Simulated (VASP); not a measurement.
OSZICAR of a VASP run on Be2C (antifluorite):

OSZICAR:
```
       N       E                     dE             d eps       ncg     rms          rms(c)
DAV:   1     0.586869986119E+01    0.58687E+01   -0.41380E+03  1520   0.925E+02
DAV:   2    -0.182323241283E+02   -0.24101E+02   -0.22768E+02  2448   0.130E+02
DAV:   3    -0.185683135205E+02   -0.33599E+00   -0.33599E+00  1792   0.167E+01
DAV:   4    -0.185703267288E+02   -0.20132E-02   -0.20132E-02  2512   0.128E+00
DAV:   5    -0.185703277488E+02   -0.10200E-05   -0.10203E-05  1824   0.198E-02    0.542E+00
DAV:   6    -0.175084449420E+02    0.10619E+01   -0.41265E+00  1688   0.115E+01    0.220E+00
DAV:   7    -0.174476802572E+02    0.60765E-01   -0.16541E-01  2136   0.329E+00    0.128E+00
DAV:   8    -0.174381236036E+02    0.95567E-02   -0.10409E-02  1576   0.153E+00    0.142E-01
DAV:   9    -0.174381653424E+02   -0.41739E-04   -0.74618E-05  2632   0.857E-02    0.110E-01
DAV:  10    -0.174382053310E+02   -0.39989E-04   -0.12357E-04  1752   0.998E-02    0.108E-02
DAV:  11    -0.174382022096E+02    0.31215E-05   -0.16624E-05  1888   0.254E-02    0.293E-03
DAV:  12    -0.174382024765E+02   -0.26698E-06   -0.11635E-06  1664   0.971E-03
   1 F= -.17438202E+02 E0= -.17438202E+02  d E =-.811576E-16
```

**Question.** Which electronic solver shows in the log?

**Answer.** It is blocked Davidson (ALGO = Normal, or the opening steps of other solvers). The INCAR had ALGO = Normal.

**Question.** Can the final energy be trusted as converged?

**Answer.** The calculation finished and met its thresholds. It stopped with EDIFF = 1E-6, NELM = 100 (PBE GGA, plane waves, VASP's PBE PAW potentials (set 64)).

The compound is Be2C in the antifluorite structure. The cell was not relaxed at this level, atoms are displaced from their ideal sites.
